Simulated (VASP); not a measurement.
Calculation: PBE GGA, VASP's PBE PAW potentials (set 64) (plane waves; VASP).

Input for VASP

File KPOINTS:
```
Automatic
0
Gamma
 10 10 10
0 0 0
```

**INCAR**
```
LASPH = .True.
ENCUT = 400
PREC = Accurate
ISMEAR = 0   ! Gaussian
ALGO = Normal   ! blocked Davidson
NELM = 100   ! most electronic steps
LCHARG = .False.
NBANDS = 33
LWAVE = .False.
EDIFF = 1E-7   ! SCF stop (eV)
SYSTEM = EuS
LOPTICS = .True.
SIGMA = 0.01   ! width (eV)
NEDOS = 1001   ! DOS grid
LREAL = .False.
CSHIFT = 0.1
LMAXMIX = 6
GGA = PE   ! PBE
```

**POSCAR**
```
EuS
1
    0.0000000000     2.9379275563     2.9379275563
    2.9379275563     0.0000000000     2.9379275563
    2.9379275563     2.9379275563     0.0000000000
Eu S
1 1
Direct
  0.0000000000   0.0000000000   0.0000000000
  0.5000000000   0.5000000000   0.5000000000
```

POTCAR, in this order: Eu_2 S (PBE.64 set). Program: vasp_std.

The 4f electrons are frozen in the core of the lanthanide potential, so 4f levels, which can set the real gap, and their magnetism are missing. The dielectric response may not be converged in the k-mesh; for small gaps it tends to come out too large.

**Question.** What does the run give for the energy per atom (σ→0), band gap (on the k-mesh)?

**Answer.** 
```json
{
  "energy per atom (σ→0)": "-5.319 eV/atom",
  "band gap (on the k-mesh)": "2.01 eV"
}
```

### OSZICAR
```
...
DAV:   8    -0.106366942494E+02   -0.25209E-02   -0.79490E-03  4531   0.349E-01    0.181E-01
DAV:   9    -0.106371822252E+02   -0.48798E-03   -0.10447E-03  4291   0.118E-01    0.167E-01
DAV:  10    -0.106373730648E+02   -0.19084E-03   -0.90797E-05  3739   0.303E-02    0.717E-02
DAV:  11    -0.106374220843E+02   -0.49019E-04   -0.56471E-05  3730   0.261E-02    0.318E-02
DAV:  12    -0.106374226490E+02   -0.56476E-06   -0.28212E-06  4708   0.645E-03    0.528E-03
DAV:  13    -0.106374226910E+02   -0.41907E-07   -0.89307E-08  3836   0.947E-04
   1 F= -.10637423E+02 E0= -.10637423E+02  d E =-.339143E-35
 imaginary and real dielectric function
```

The compound is EuS in the rock salt structure. It was relaxed first.
